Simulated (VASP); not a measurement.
MgSe (rock salt):

```xyz
2
Lattice="0.0000 2.7300 2.7300 2.7300 0.0000 2.7300 2.7300 2.7300 0.0000" Properties=species:S:1:pos:R:3 pbc="T T T"
Mg     0.0000     0.0000     0.0000
Se     2.7300     2.7300     2.7300
```

The lowest empty band near X, direction along the valley's axis, from mBJ (TB09) with spin-orbit coupling in VASP (PAW); its two spin partners are averaged. The gap over the points computed is 2.64 eV, and the next band on that side lies 1.88 eV away at the edge.

Run with 400 eV cut-off, 9×9×9 Γ-centred mesh, Gaussian smearing of 0.050 eV, potentials Mg Se.

| distance from the edge in k (1/Å) | distance in energy (meV) |
|---|---|
| 0.025 | 4.7 |
| 0.035 | 9.2 |
| 0.050 | 18.7 |
| 0.070 | 36.6 |

**Question.** Fit E(1 + αE) = ħ²k²/2m* (ħ²/2m0 = 3.810 eV Å²) and predict the row at 0.095 1/Å.

**Answer.** The rows don't resolve α, so a parabola serves: the electron mass is m* = 0.510 m0, and so 67.5 meV. The run gave 67.3 meV, -0.2 meV from the fit.

Left out are points under 3 meV from the edge, since the levels carry 0.1 meV, and points farther than half the way to the next band.

The compound is MgSe in the rock salt structure. The cell was not relaxed at this level.
